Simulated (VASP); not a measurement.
Given:

```
CELL_PARAMETERS angstrom
      5.81716     0.00000     0.00000
      0.00000     5.81716     0.00000
      0.00000     0.00000     3.46968
ATOMIC_POSITIONS crystal
  Ge 0.00000 0.00000 0.00000
  Ge 0.50000 0.50000 0.50000
  S  0.30933 0.30933 0.00000
  S  0.80933 0.19067 0.50000
  S  0.19067 0.80933 0.50000
  S  0.69067 0.69067 0.00000
```

Level of theory: PBEsol GGA, VASP's PBE PAW potentials (set 64) (plane waves; VASP). Run with 400 eV cut-off, 5×5×7 Γ-centred mesh, tetrahedra with Blöchl corrections, potentials Ge_d S.

The cores are frozen, which limits the accuracy of field gradients.

**Question.** Give the principal components of the electric field gradient (V/Å²) and the asymmetry η = (Vyy − Vxx)/Vzz at each nucleus, with |Vzz| ≥ |Vxx| ≥ |Vyy|.

**Answer.** 
```csv
atom,Vxx,Vyy,Vzz,η
Ge1,-64.5,-41.6,106.1,0.22
Ge2,-64.5,-41.6,106.1,0.22
S3,101.2,78.4,-179.6,0.13
S4,101.2,78.4,-179.6,0.13
S5,101.2,78.4,-179.6,0.13
S6,101.2,78.4,-179.6,0.13
```

The structure was generated: GeS2 was put into the rutile type (P4_2/mnm), which need not be its known phase. It was relaxed first, which changed the volume by +9 %.
